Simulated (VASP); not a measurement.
```xyz
2
Lattice="0.0000 3.2850 3.2850 3.2850 0.0000 3.2850 3.2850 3.2850 0.0000" Properties=species:S:1:pos:R:3 pbc="T T T"
Sn    -0.0069     0.0234     0.0049
Sn     1.6494     1.6191     1.6376
```

Computed with PBE GGA, VASP's PBE PAW potentials (set 64) (plane waves; VASP). Run with 300 eV cut-off, 7×7×7 Γ-centred mesh, first-order Methfessel-Paxton smearing of 0.10 eV, potentials Sn_d.

At this cut-off the stress carries a Pulay error, which pulls relaxed volumes low.

Problem. Which forces act on the atoms, in eV/Å?

Solution. 
| atom | Fx | Fy | Fz |
|---|---|---|---|
| Sn1 | 0.089 | -0.333 | -0.057 |
| Sn2 | -0.089 | 0.333 | 0.057 |

Problem. Give the stress tensor in GPa (positive for a compressed cell).

Solution. 
```
 1.22   0.19   0.96
 0.19   1.19  -0.27
 0.96  -0.27   1.23
```
The pressure is its mean diagonal, 1.21 GPa.

The structure comes from a computed database's Sn entry; how it stands against other phases isn't given here. The cell was not relaxed at this level, atoms are displaced from their ideal sites.
